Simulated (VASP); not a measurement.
VASP ran on this input.

File KPOINTS:
```
Automatic mesh
0
Gamma
5 5 5
0 0 0
```

POSCAR:
```
TlCl
1
    3.9168000000     0.0000000000     0.0000000000
    0.0000000000     3.9168000000     0.0000000000
    0.0000000000     0.0000000000     3.9168000000
Tl Cl
1 2
Direct
  0.0000000000   0.0000000000   0.0000000000
  0.5000000000   0.5000000000   0.5000000000
  0.5500000000   0.5500000000   0.5500000000
```

**INCAR**
```
SYSTEM = TlCl
PREC = Accurate
ENCUT = 400
EDIFF = 1E-6
NELM = 40
ALGO = Normal
LREAL = .FALSE.
LASPH = .TRUE.
ISMEAR = 0
SIGMA = 0.05
GGA = PE
LMAXMIX = 4
LWAVE = .FALSE.
LCHARG = .FALSE.
ISIF = 2
```

POTCAR, in this order: Tl_d Cl (PBE.64 set). Program: vasp_std.

Does this input run properly? What does VASP do?

There is a fault: one atom is typed twice, on or next to the same site. The run ends without an error.

**standard output**
```
 POSCAR found type information on POSCAR TlCl
 POSCAR found :  2 types and       3 ions
 Reading from existing POTCAR
 Reading from existing POTCAR
 LDA part: xc-table for (Slater+PW92), standard interpolation

 -----------------------------------------------------------------------------
|                                                                             |
|           W    W    AA    RRRRR   N    N  II  N    N   GGGG   !!!           |
|           W    W   A  A   R    R  NN   N  II  NN   N  G    G  !!!           |
|           W    W  A    A  R    R  N N  N  II  N N  N  G       !!!           |
|           W WW W  AAAAAA  RRRRR   N  N N  II  N  N N  G  GGG   !            |
|           WW  WW  A    A  R   R   N   NN  II  N   NN  G    G                |
|           W    W  A    A  R    R  N    N  II  N    N   GGGG   !!!           |
|                                                                             |
|     The distance between some ions is very small. Please check the          |
|     nearest-neighbor list in the OUTCAR file.                               |
|     I HOPE YOU KNOW WHAT YOU ARE DOING!                                     |
|                                                                             |
 -----------------------------------------------------------------------------

 POSCAR, INCAR and KPOINTS ok, starting setup
 WAVECAR not read
 entering main loop
       N       E                     dE             d eps       ncg     rms          rms(c)
DAV:   1     0.149539409388E+04    0.14954E+04   -0.13017E+04   702   0.115E+03
DAV:   2     0.125431556349E+04   -0.24108E+03   -0.23753E+03   975   0.321E+02
DAV:   3     0.122495868601E+04   -0.29357E+02   -0.29073E+02   673   0.118E+02
DAV:   4     0.122433440590E+04   -0.62428E+00   -0.62355E+00   686   0.214E+01
DAV:   5     0.122432212123E+04   -0.12285E-01   -0.12284E-01   823   0.272E+00    0.201E+03
DAV:   6     0.125919392368E+04    0.34872E+02   -0.27630E+02   806   0.151E+02    0.676E+02
DAV:   7     0.125967657763E+04    0.48265E+00   -0.13160E+02   686   0.663E+01    0.257E+02
DAV:   8     0.126195468183E+04    0.22781E+01   -0.25158E+01   792   0.233E+01    0.128E+02
DAV:   9     0.126194395629E+04   -0.10726E-01   -0.60343E-01   661   0.553E+00    0.282E+01
DAV:  10     0.126195933240E+04    0.15376E-01   -0.33219E-01   711   0.274E+00    0.201E+01
DAV:  11     0.126196275853E+04    0.34261E-02   -0.20955E-02   725   0.875E-01    0.495E+00
DAV:  12     0.126196369080E+04    0.93227E-03   -0.65619E-03   767   0.402E-01    0.276E+00
DAV:  13     0.126196360477E+04   -0.86032E-04   -0.20515E-04   718   0.915E-02    0.237E+00
DAV:  14     0.126196358714E+04   -0.17622E-04   -0.37003E-04   767   0.986E-02    0.602E-01
DAV:  15     0.126196358138E+04   -0.57643E-05   -0.35052E-05   713   0.356E-02    0.102E-01
DAV:  16     0.126196357927E+04   -0.21125E-05   -0.32796E-06   625   0.109E-02    0.615E-02
DAV:  17     0.126196357890E+04   -0.36857E-06   -0.28085E-07   351   0.396E-03
   1 F= 0.12619636E+04 E0= 0.12619679E+04  d E =-.868384E-02
```

### OUTCAR
```
------------------------ aborting loop because EDIFF is reached ----------------------------------------
  FORCE on cell =-STRESS in cart. coord.  units (eV):
  Direction    XX          YY          ZZ          XY          YZ          ZX
  --------------------------------------------------------------------------------------
  Total      650.5841007    650.5841007    650.5841007    660.0292279    660.0292279    660.0292279
  in kB    17346.8187026  17346.8187026  17346.8187026  17598.6584106  17598.6584106  17598.6584106
  external PRESSURE =   17346.8187026 kB  Pullay stress =       0.0000000 kB
  volume of cell :       60.09
      direct lattice vectors                 reciprocal lattice vectors
     3.916800000  0.000000000  0.000000000     0.255310458  0.000000000  0.000000000
     0.000000000  3.916800000  0.000000000     0.000000000  0.255310458  0.000000000
     0.000000000  0.000000000  3.916800000     0.000000000  0.000000000  0.255310458
  FREE ENERGIE OF THE ION-ELECTRON SYSTEM (eV)
  ---------------------------------------------------
  free  energy   TOTEN  =      1261.9635788990 eV

  energy  without entropy=     1261.9722627345  energy(sigma->0) =     1261.96792082
```
(Selected blocks of OUTCAR.)

To mend it, correct POSCAR.
POSCAR:
```
TlCl
1
    3.9168000000     0.0000000000     0.0000000000
    0.0000000000     3.9168000000     0.0000000000
    0.0000000000     0.0000000000     3.9168000000
Tl Cl
1 1
Direct
  0.0000000000   0.0000000000   0.0000000000
  0.5000000000   0.5000000000   0.5000000000
```
The mended run (PBE GGA, plane waves, VASP's PBE PAW potentials (set 64)) converges, and its OSZICAR ends with
```
   1 F= -.60154299E+01 E0= -.60154299E+01  d E =-.104715E-14
```

The electron count is odd and the run is not spin-polarised, which forces a metal.
